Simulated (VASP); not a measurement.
## BF3 on Si(100), buckled dimers

Aim: how strongly BF3 binds to Si(100), buckled dimers, and how it shifts the vacuum level. The molecule starts over a lower dimer atom site, upright.

Calculated with VASP 6.6.1; PBE with D3(BJ); plane waves and PAW (Si, H), in the first sound run; inputs show where later runs differ.

## (1) Starting point

The cell holds 32 atoms: 24 Si and 8 H. Its edges and angles: a = 7.707 Å, b = 7.707 Å, c = 26.798 Å, α = 90.0°, β = 90.0°, γ = 90.0°. It derives from Si. six layers of Si with buckled dimers on top and H below. Vacuum lies along c.

## (2) Relaxing the slab

The free atoms relax, while those held by selective dynamics keep their cut positions.

File INCAR:

```
SYSTEM = Si3H
PREC = Normal
ENCUT = 400
EDIFF = 1E-05
NELM = 120
ISMEAR = 0
SIGMA = 0.05
LREAL = Auto
ALGO = Fast
GGA = PE
IVDW = 12
NBANDS = 80
LORBIT = 11
LWAVE = .FALSE.
LCHARG = .FALSE.
KPAR = 4
NCORE = 2
LASPH = .TRUE.
IBRION = 2
NSW = 40
ISIF = 2
EDIFFG = -0.03
POTIM = 0.4
MAXMIX = 40
IDIPOL = 3
LDIPOL = .TRUE.
DIPOL = 0.5 0.5 0.403
```

File POSCAR:

```
Si3H
1.0
    7.7074639149      0.0000000000      0.0000000000
    0.0000000000      7.7074639149      0.0000000000
    0.0000000000      0.0000000000     26.7979100000
Si H
24 8
Selective dynamics
Direct
    0.0000000000      0.0000000000      0.3172922800  F F F
    0.5000000000      0.0000000000      0.3172922800  F F F
    0.0000000000      0.5000000000      0.3172922800  F F F
    0.5000000000      0.5000000000      0.3172922800  F F F
    0.2500000000      0.0000000000      0.3681358000  F F F
    0.7500000000      0.0000000000      0.3681358000  F F F
    0.2500000000      0.5000000000      0.3681358000  F F F
    0.7500000000      0.5000000000      0.3681358000  F F F
    0.2500000000      0.2500000000      0.4189793200  T T T
    0.7500000000      0.2500000000      0.4189793200  T T T
    0.2500000000      0.7500000000      0.4189793200  T T T
    0.7500000000      0.7500000000      0.4189793200  T T T
    0.0000000000      0.2500000000      0.4698228300  T T T
    0.5000000000      0.2500000000      0.4698228300  T T T
    0.0000000000      0.7500000000      0.4698228300  T T T
    0.5000000000      0.7500000000      0.4698228300  T T T
    0.0000000000      0.0000000000      0.5206663500  T T T
    0.5000000000      0.0000000000      0.5206663500  T T T
    0.0000000000      0.5000000000      0.5206663500  T T T
    0.5000000000      0.5000000000      0.5206663500  T T T
    0.2500000000      0.0973082700      0.5827047700  T T T
    0.7500000000      0.0973082700      0.5565833300  T T T
    0.2500000000      0.4026917300      0.5565833300  T T T
    0.7500000000      0.4026917300      0.5827047700  T T T
    0.0000000000      0.1430561400      0.2798725700  F F F
    0.0000000000      0.8569438600      0.2798725700  F F F
    0.5000000000      0.1430561400      0.2798725700  F F F
    0.5000000000      0.8569438600      0.2798725700  F F F
    0.0000000000      0.6430561400      0.2798725700  F F F
    0.0000000000      0.3569438600      0.2798725700  F F F
    0.5000000000      0.6430561400      0.2798725700  F F F
    0.5000000000      0.3569438600      0.2798725700  F F F
```

File KPOINTS:

```
Automatic mesh
0
Gamma
3 3 1
0 0 0
```

The projector-augmented-wave data sets are Si and H (PBE family, release 64).

Run with:

```
> mpirun -np 8 vasp_std
```

The program printed:

```text
[banner, memory and clock lines left out]
running    8 mpi-ranks, on    1 nodes
 distrk:  each k-point on    2 cores,    4 groups
 distr:  one band on    2 cores,    1 groups

 POSCAR found type information on POSCAR SiH
 POSCAR found :  2 types and      32 ions
 LDA part: xc-table for (Slater+PW92), standard interpolation
 POSCAR, INCAR and KPOINTS ok, starting setup
 FFT: planning ... GRIDC
 FFT: planning ... GRID_SOFT
 FFT: planning ... GRID
 WAVECAR not read
 entering main loop
       N       E                     dE             d eps       ncg     rms          rms(c)
DAV:   1     0.457297728220E+03    0.45730E+03   -0.28042E+04   640   0.755E+02
DAV:   2    -0.975865064528E+02   -0.55488E+03   -0.53068E+03   896   0.161E+02
DAV:   3    -0.152762673794E+03   -0.55176E+02   -0.54353E+02   744   0.508E+01
DAV:   4    -0.154690325632E+03   -0.19277E+01   -0.19203E+01   936   0.114E+01
DAV:   5    -0.154765900134E+03   -0.75575E-01   -0.75536E-01   976   0.216E+00    0.189E+01
RMM:   6    -0.150900338539E+03    0.38656E+01   -0.27414E+00   640   0.302E+00    0.110E+01
RMM:   7    -0.149468371405E+03    0.14320E+01   -0.44958E+00   642   0.441E+00    0.161E+00
RMM:   8    -0.149433312337E+03    0.35059E-01   -0.51124E-01   667   0.190E+00    0.957E-01
RMM:   9    -0.149403728487E+03    0.29584E-01   -0.17835E-01   665   0.995E-01    0.330E-01
RMM:  10    -0.149402814629E+03    0.91386E-03   -0.39830E-02   732   0.489E-01    0.296E-01
RMM:  11    -0.149401973453E+03    0.84118E-03   -0.73247E-03   682   0.237E-01    0.140E-01
RMM:  12    -0.149401160994E+03    0.81246E-03   -0.54421E-03   656   0.170E-01    0.559E-02
RMM:  13    -0.149402799802E+03   -0.16388E-02   -0.16674E-03   704   0.100E-01    0.303E-02
RMM:  14    -0.149404178050E+03   -0.13782E-02   -0.66070E-04   647   0.618E-02    0.238E-02
RMM:  15    -0.149405222845E+03   -0.10448E-02   -0.30727E-04   633   0.401E-02    0.129E-02
RMM:  16    -0.149405796145E+03   -0.57330E-03   -0.10166E-04   576   0.251E-02    0.813E-03
RMM:  17    -0.149406212258E+03   -0.41611E-03   -0.40393E-05   514   0.167E-02    0.450E-03
RMM:  18    -0.149406386575E+03   -0.17432E-03   -0.20925E-05   465   0.107E-02    0.433E-03
RMM:  19    -0.149406537385E+03   -0.15081E-03   -0.15056E-05   452   0.797E-03    0.147E-03
RMM:  20    -0.149406551561E+03   -0.14176E-04   -0.34006E-06   395   0.453E-03    0.110E-03
RMM:  21    -0.149406572659E+03   -0.21098E-04   -0.15874E-06   357   0.322E-03    0.591E-04
RMM:  22    -0.149406588527E+03   -0.15868E-04   -0.92682E-07   313   0.255E-03    0.327E-04
RMM:  23    -0.149406599035E+03   -0.10508E-04   -0.63842E-07   281   0.218E-03    0.202E-04
RMM:  24    -0.149406602709E+03   -0.36736E-05   -0.23946E-07   249   0.192E-03
   1 F= -.15565365E+03 E0= -.15565316E+03  d E =-.155654E+03
 curvature:   0.00 expect dE= 0.000E+00 dE for cont linesearch  0.000E+00
 trial: gam= 0.00000 g(F)=  0.452E+00 g(S)=  0.000E+00 ort = 0.000E+00 (trialstep = 0.100E+01)
 search vector abs. value=  0.452E+00
 bond charge predicted
       N       E                     dE             d eps       ncg     rms          rms(c)
DAV:   1    -0.149825865277E+03   -0.41927E+00   -0.40132E+00   704   0.455E+00    0.925E-01
RMM:   2    -0.149828751990E+03   -0.28867E-02   -0.22198E-01   646   0.131E+00    0.366E-01
RMM:   3    -0.149837078782E+03   -0.83268E-02   -0.47225E-02   669   0.674E-01    0.169E-01
RMM:   4    -0.149839637728E+03   -0.25589E-02   -0.12730E-02   727   0.342E-01    0.139E-01
RMM:   5    -0.149840033884E+03   -0.39616E-03   -0.16814E-03   682   0.132E-01    0.311E-02
RMM:   6    -0.149840036440E+03   -0.25569E-05   -0.56458E-04   724   0.709E-02    0.128E-02
RMM:   7    -0.149840130316E+03   -0.93875E-04   -0.10778E-04   634   0.277E-02    0.932E-03
RMM:   8    -0.149840139876E+03   -0.95600E-05   -0.15327E-05   454   0.113E-02
   2 F= -.15605911E+03 E0= -.15605897E+03  d E =-.405458E+00
[... from here on, the cycles between the ionic steps are left out ...]
   3 F= -.15641249E+03 E0= -.15641232E+03  d E =-.758834E+00
   4 F= -.15648427E+03 E0= -.15648405E+03  d E =-.830614E+00
   5 F= -.15649139E+03 E0= -.15649118E+03  d E =-.837739E+00
   6 F= -.15660865E+03 E0= -.15660839E+03  d E =-.117254E+00
   7 F= -.15664057E+03 E0= -.15664031E+03  d E =-.149176E+00
   8 F= -.15670238E+03 E0= -.15670210E+03  d E =-.618123E-01
   9 F= -.15671300E+03 E0= -.15671269E+03  d E =-.724341E-01
  10 F= -.15673516E+03 E0= -.15673506E+03  d E =-.221630E-01
  11 F= -.15674078E+03 E0= -.15674074E+03  d E =-.277824E-01
  12 F= -.15674833E+03 E0= -.15674831E+03  d E =-.754181E-02
  13 F= -.15674855E+03 E0= -.15674854E+03  d E =-.776821E-02
  14 F= -.15675319E+03 E0= -.15675318E+03  d E =-.463940E-02
  15 F= -.15675347E+03 E0= -.15675347E+03  d E =-.492258E-02
  16 F= -.15675560E+03 E0= -.15675559E+03  d E =-.212536E-02
  17 F= -.15675626E+03 E0= -.15675625E+03  d E =-.278446E-02
 curvature:  -4.11 expect dE=-0.332E-02 dE for cont linesearch -0.422E-05
 trial: gam= 0.74047 g(F)=  0.807E-03 g(S)=  0.000E+00 ort =-0.456E-04 (trialstep = 0.287E+01)
 search vector abs. value=  0.185E-02
 bond charge predicted
       N       E                     dE             d eps       ncg     rms          rms(c)
DAV:   1    -0.150535785378E+03    0.23562E-02   -0.10875E-01   672   0.777E-01    0.123E-01
RMM:   2    -0.150535747479E+03    0.37899E-04   -0.51000E-03   642   0.200E-01    0.121E-01
RMM:   3    -0.150536054109E+03   -0.30663E-03   -0.11571E-03   667   0.105E-01    0.654E-02
RMM:   4    -0.150536238280E+03   -0.18417E-03   -0.35506E-04   682   0.567E-02    0.464E-02
RMM:   5    -0.150536282498E+03   -0.44218E-04   -0.90440E-05   590   0.260E-02    0.501E-02
RMM:   6    -0.150536247549E+03    0.34949E-04   -0.35425E-05   503   0.149E-02    0.427E-02
RMM:   7    -0.150536303571E+03   -0.56022E-04   -0.15279E-05   443   0.101E-02    0.478E-02
RMM:   8    -0.150536308550E+03   -0.49797E-05   -0.67028E-06   428   0.716E-03
  18 F= -.15675712E+03 E0= -.15675710E+03  d E =-.865150E-03
 trial-energy change:   -0.000865  1 .order   -0.000902   -0.002216    0.000412
 step:   2.4170(harm=  2.4170)  dis= 0.00505  next Energy=  -156.757194 (dE=-0.935E-03)
 reached required accuracy - stopping structural energy minimisation
```

The job ended after 8.3 min (8 MPI ranks of AMD EPYC 7R43, shared host; peak memory 3.9 GiB; 66 min of CPU time).

The logs omit lines about the potential files and the build; timing stands in the text.

Parts of OUTCAR (step 2):

```text
ion  position               nearest neighbor table
   1  0.000  0.000  0.317-  25 1.49  26 1.49   5 2.36   6 2.36
   2  0.500  0.000  0.317-  27 1.49  28 1.49   5 2.36   6 2.36
   3  0.000  0.500  0.317-  29 1.49  30 1.49   7 2.36   8 2.36
   4  0.500  0.500  0.317-  31 1.49  32 1.49   7 2.36   8 2.36
   5  0.250  0.000  0.368-   1 2.36   2 2.36   9 2.36  11 2.36
   6  0.750  0.000  0.368-   1 2.36   2 2.36  10 2.36  12 2.36
   7  0.250  0.500  0.368-   3 2.36   4 2.36   9 2.36  11 2.36
   8  0.750  0.500  0.368-   3 2.36   4 2.36  10 2.36  12 2.36
   9  0.250  0.250  0.419-  13 2.36  14 2.36   5 2.36   7 2.36
  10  0.750  0.250  0.419-  13 2.36  14 2.36   6 2.36   8 2.36
  11  0.250  0.750  0.419-  15 2.36  16 2.36   5 2.36   7 2.36
  12  0.750  0.750  0.419-  15 2.36  16 2.36   6 2.36   8 2.36
  13  0.000  0.250  0.470-   9 2.36  10 2.36  17 2.36  19 2.36
  14  0.500  0.250  0.470-   9 2.36  10 2.36  18 2.36  20 2.36
  15  0.000  0.750  0.470-  11 2.36  12 2.36  17 2.36  19 2.36
  16  0.500  0.750  0.470-  11 2.36  12 2.36  18 2.36  20 2.36
  17  0.000  0.000  0.521-  22 2.28  15 2.36  13 2.36  21 2.65
  18  0.500  0.000  0.521-  22 2.28  16 2.36  14 2.36  21 2.65
  19  0.000  0.500  0.521-  23 2.28  15 2.36  13 2.36  24 2.65
  20  0.500  0.500  0.521-  23 2.28  16 2.36  14 2.36  24 2.65
  21  0.250  0.097  0.583-  23 2.46  18 2.65  17 2.65
  22  0.750  0.097  0.557-  17 2.28  18 2.28  24 2.46
  23  0.250  0.403  0.557-  19 2.28  20 2.28  21 2.46
  24  0.750  0.403  0.583-  22 2.46  20 2.65  19 2.65
  25  0.000  0.143  0.280-   1 1.49
  26  0.000  0.857  0.280-   1 1.49
  27  0.500  0.143  0.280-   2 1.49
  28  0.500  0.857  0.280-   2 1.49
  29  0.000  0.643  0.280-   3 1.49
  30  0.000  0.357  0.280-   3 1.49
  31  0.500  0.643  0.280-   4 1.49
  32  0.500  0.357  0.280-   4 1.49

  LATTYP: Found a simple tetragonal cell.
 ALAT       =     7.7074639149
 C/A-ratio  =     3.4768777766

 Subroutine GETGRP returns: Found  4 space group operations
 (whereof  1 operations were pure point group operations)

The static configuration has the point symmetry C_1 .
 The point group associated with its full space group is C_2v.

 Found      4 irreducible k-points:

   k-points           NKPTS =      4   k-points in BZ     NKDIM =      4   number of bands    NBANDS=     80

   dimension x,y,z NGX =    40 NGY =   40 NGZ =  140
   dimension x,y,z NGXF=    80 NGYF=   80 NGZF=  280

   ENCUT  =  400.0 eV  29.40 Ry    5.42 a.u.  12.57 12.57 43.70*2*pi/ulx,y,z

   NELECT =     104.0000    total number of electrons

 k-points in reciprocal lattice and weights: Automatic mesh
   0.00000000  0.00000000  0.00000000       0.111
   0.33333333  0.00000000  0.00000000       0.222
   0.00000000  0.33333333  0.00000000       0.222
   0.33333333  0.33333333  0.00000000       0.444

 Edisp (eV)   -6.21812

 dipolmoment           0.000000      0.000000      0.026524 electrons x Angstroem

 average (electrostatic) potential at core
       1 -90.1880       2 -90.1880       3 -90.1880       4 -90.1880       5 -90.5368
       6 -90.5572       7 -90.5572       8 -90.5368       9 -90.4606      10 -90.4606
      11 -90.7868      12 -90.7868      13 -90.6272      14 -90.6272      15 -90.8569
      16 -90.8569      17 -90.7173      18 -90.7173      19 -90.7173      20 -90.7173
      21 -90.2850      22 -91.1581      23 -91.1581      24 -90.2850      25 -37.8567
      26 -37.7741      27 -37.8567      28 -37.7741      29 -37.7741      30 -37.8567
      31 -37.7741      32 -37.8567

 E-fermi :  -1.6617

 k-point     1 :       0.0000    0.0000    0.0000
  band No.  band energies     occupation
    ...
     48      -2.4259      2.00000
     49      -2.3228      2.00000
     50      -2.2790      2.00000
     51      -2.0510      2.00000
     52      -2.0332      2.00000
     53      -1.5509      0.00174
     54      -0.7131      0.00000
     55      -0.6317      0.00000
     56      -0.5428      0.00000
     57      -0.3246      0.00000
    ...

 k-point     2 :       0.3333    0.0000    0.0000
  band No.  band energies     occupation
    ...
     48      -2.7598      2.00000
     49      -2.4086      2.00000
     50      -2.3375      2.00000
     51      -2.2155      2.00000
     52      -1.8724      2.00000
     53      -0.9311      0.00000
     54      -0.7861      0.00000
     55      -0.1296      0.00000
     56       0.0627      0.00000
     57       0.2717      0.00000
    ...

 k-point     3 :       0.0000    0.3333    0.0000
  band No.  band energies     occupation
    ...
     48      -2.5504      2.00000
     49      -2.3007      2.00000
     50      -2.1274      2.00000
     51      -1.9888      2.00000
     52      -1.9354      2.00000
     53      -1.4319      0.00000
     54      -0.7026      0.00000
     55      -0.1310      0.00000
     56       0.0298      0.00000
     57       0.1420      0.00000
    ...

 Edisp (eV)   -6.22082

  Total      -4.29160     5.50323    -5.25466     0.00000     0.00000     0.00000
  in kB      -4.31923     5.53865    -5.28848     0.00000     0.00000     0.00000
  external pressure =       -1.36 kB  Pullay stress =        0.00 kB

  energy-cutoff  :      400.00
  volume of cell :     1591.93
      direct lattice vectors                 reciprocal lattice vectors
     7.707463915  0.000000000  0.000000000     0.129744364  0.000000000  0.000000000
     0.000000000  7.707463915  0.000000000     0.000000000  0.129744364  0.000000000
     0.000000000  0.000000000 26.797910000     0.000000000  0.000000000  0.037316343

 POSITION                                       TOTAL-FORCE (eV/Angst)
 -----------------------------------------------------------------------------------
      0.00000      0.00000      8.50277         0.001536     -0.157298     -0.317959
      3.85373      0.00000      8.50277        -0.001536     -0.157298     -0.317959
      0.00000      3.85373      8.50277        -0.001536      0.157298     -0.317959
      3.85373      3.85373      8.50277         0.001536      0.157298     -0.317959
      1.92687      0.00000      9.86527         0.000000     -0.459540     -0.323167
      5.78060      0.00000      9.86527         0.000000     -0.289067     -0.284404
      1.92687      3.85373      9.86527         0.000000      0.289067     -0.284404
      5.78060      3.85373      9.86527         0.000000      0.459540     -0.323167
      1.92687      1.91652     11.14798         0.000000      0.011994     -0.013032
      5.78060      1.93721     11.14798         0.000000     -0.011994     -0.013032
      1.92687      5.77252     11.28886         0.000000     -0.005563     -0.007040
      5.78060      5.78868     11.28886         0.000000      0.005563     -0.007040
      7.70746      1.92687     12.45483         0.000000      0.000000      0.022542
      3.85373      1.92687     12.45483         0.000000      0.000000      0.022542
      7.70746      5.78060     12.69677         0.000000      0.000000      0.002328
      3.85373      5.78060     12.69677         0.000000      0.000000      0.002328
      0.11399      0.09128     13.96731        -0.001177      0.027568     -0.005789
      3.73974      0.09128     13.96731         0.001177      0.027568     -0.005789
      7.59347      3.76245     13.96731         0.001177     -0.027568     -0.005789
      3.96772      3.76245     13.96731        -0.001177     -0.027568     -0.005789
      1.92687      0.61989     15.43582         0.000000      0.007323     -0.006693
      5.78060      0.97899     14.71487         0.000000     -0.014398     -0.018844
      1.92687      2.87474     14.71487         0.000000      0.014398     -0.018844
      5.78060      3.23384     15.43582         0.000000     -0.007323     -0.006693
      0.00000      1.10260      7.50000         0.005395      0.111937      0.335790
      0.00000      6.60486      7.50000        -0.010985     -0.092130      0.302113
      3.85373      1.10260      7.50000        -0.005395      0.111937      0.335790
      3.85373      6.60486      7.50000         0.010985     -0.092130      0.302113
      0.00000      4.95633      7.50000         0.010985      0.092130      0.302113
      0.00000      2.75113      7.50000        -0.005395     -0.111937      0.335790
      3.85373      4.95633      7.50000        -0.010985      0.092130      0.302113
      3.85373      2.75113      7.50000         0.005395     -0.111937      0.335790
 -----------------------------------------------------------------------------------
    total drift:                                0.000000     -0.000000      0.018545

  FREE ENERGIE OF THE ION-ELECTRON SYSTEM (eV)
  ---------------------------------------------------
  free  energy   TOTEN  =      -156.7571244552 eV

  energy  without entropy=     -156.7570755325  energy(sigma->0) =     -156.75709999

 reached required accuracy - stopping structural energy minimisation

 vacuum level on the upper side and lower side of the slab         3.297         3.220

 total charge
# of ion       s       p       d       tot
------------------------------------------
    1        0.744   0.996   0.000   1.740
    2        0.744   0.996   0.000   1.740
    3        0.744   0.996   0.000   1.740
    4        0.744   0.996   0.000   1.740
    5        0.745   0.950   0.000   1.695
    6        0.745   0.947   0.000   1.693
    7        0.745   0.947   0.000   1.693
    8        0.745   0.950   0.000   1.695
    9        0.754   0.968   0.000   1.722
   10        0.754   0.968   0.000   1.722
   11        0.749   0.908   0.000   1.657
   12        0.749   0.908   0.000   1.657
   13        0.763   0.919   0.000   1.682
   14        0.763   0.919   0.000   1.682
   15        0.749   0.904   0.000   1.654
   16        0.749   0.904   0.000   1.654
   17        0.757   0.904   0.000   1.662
   18        0.757   0.904   0.000   1.662
   19        0.757   0.904   0.000   1.662
   20        0.757   0.904   0.000   1.662
   21        0.824   0.811   0.000   1.635
   22        0.812   0.812   0.000   1.624
   23        0.812   0.812   0.000   1.624
   24        0.824   0.811   0.000   1.635
   25        0.569   0.016   0.000   0.585
   26        0.570   0.016   0.000   0.586
   27        0.569   0.016   0.000   0.585
   28        0.570   0.016   0.000   0.586
   29        0.570   0.016   0.000   0.586
   30        0.569   0.016   0.000   0.585
   31        0.570   0.016   0.000   0.586
   32        0.569   0.016   0.000   0.585
--------------------------------------------------
tot         22.847  22.166   0.000  45.013

[... 1 further part left out ...]
```

The gap is read on the k-mesh alone, so it is an upper bound where the band edges lie off the mesh. The run keeps the 4 symmetry operations of its start, so it cannot find a distortion of lower symmetry.

[end of part 1 of 11]

[Lines on the potential files, build, host, timing and source positions are cut from VASP's logs without a mark.]

[Logs are printed without paths, hosts, clocks, repeated set-up lines and the standing remarks that a program may print on its own settings, such as how far it seeks lower states.]

[Hosts, paths, dates, database ids (printed as entryN), source tags and the programs' standing remarks are cut or masked in the printed files.]

[Runs that stopped without an error message from VASP are left out.]

[In band tables of VASP the shares of atoms and orbitals are scaled to a sum of 1 inside the atoms' spheres.]
